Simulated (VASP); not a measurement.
An input for the unnamed code (written as the equivalent of a VASP run, and not itself run):

Unnamed-code input:
```yaml
crystal:
  lattice:
    - [4.0331117, 0.0000000, 0.0000000]
    - [0.0000000, 4.0331117, 0.0000000]
    - [0.0000000, 0.0000000, 5.6488041]
  atoms:
    - { symbol: Al, position: [0.0000000, 1.0000000, 1.0000000] }
    - { symbol: Al, position: [0.5000000, 0.5000000, 0.5000000] }
    - { symbol: As, position: [0.5000000, 0.0000000, 0.2500000] }
    - { symbol: As, position: [0.0000000, 0.5000000, 0.7500000] }
kpoints:
  mp_grid: { grid: [5, 5, 4] }
hamiltonian:
  xc: pbesol
  pseudopotentials: { kind: paw }
scf:
  occupations: { method: gaussian, width: 0.05 }
  max_iter: 100
relax:
  max_steps: 60
  f_tol: 0.02
  cell: {}
output: { forces: true, stress: true, eigenvalues: true }
```

Translate this input to VASP (INCAR, KPOINTS, POSCAR, choice of POTCAR).

One answer among several that fit: 
**INCAR**
```
SYSTEM = AlAs
PREC = Accurate; ENCUT = 400; LREAL = .FALSE.
LASPH = .TRUE.
EDIFF = 1E-6; NELM = 100; ALGO = Normal
LMAXMIX = 4
ISMEAR = 0; SIGMA = 0.05
GGA = PS
IBRION = 2; NSW = 60; ISIF = 3
EDIFFG = -0.02
LWAVE = .FALSE.; LCHARG = .FALSE.
```

File KPOINTS:
```
Automatic mesh
0
Gamma
5 5 4
0 0 0
```

File POSCAR:
```
AlAs
1
    4.0331117212     0.0000000000    -0.0000000000
    0.0000000000     4.0331117212     0.0000000000
    0.0000000000     0.0000000000     5.6488040630
Al As
2 2
Direct
  0.0000000000   1.0000000000   1.0000000000
  0.5000000000   0.5000000000   0.5000000000
  0.5000000000   0.0000000000   0.2500000000
  0.0000000000   0.5000000000   0.7500000000
```

POTCAR, in this order: Al As (PBE.64 set). Program: vasp_std.

Limits of the translation: each code has its own PAW files, so the cut-off isn't converted (ENCUT is set for VASP's; basis.ecutwfc is left out, and the unnamed code then takes the one that its files recommend); the unnamed code stops its SCF on the density residual and VASP on the energy change (EDIFF).

The compound is AlAs in the zinc blende structure, here in a four-atom tetragonal cell that starts slightly off cubic (c/a is 1.4006, where cubic needs √2). The 5×5×4 mesh doesn't keep the cubic symmetry, so the relaxed cell needn't be exactly cubic either. This run relaxes it. Symmetry was kept, so distortions that lower it aren't found. The start is the result of an earlier pass.
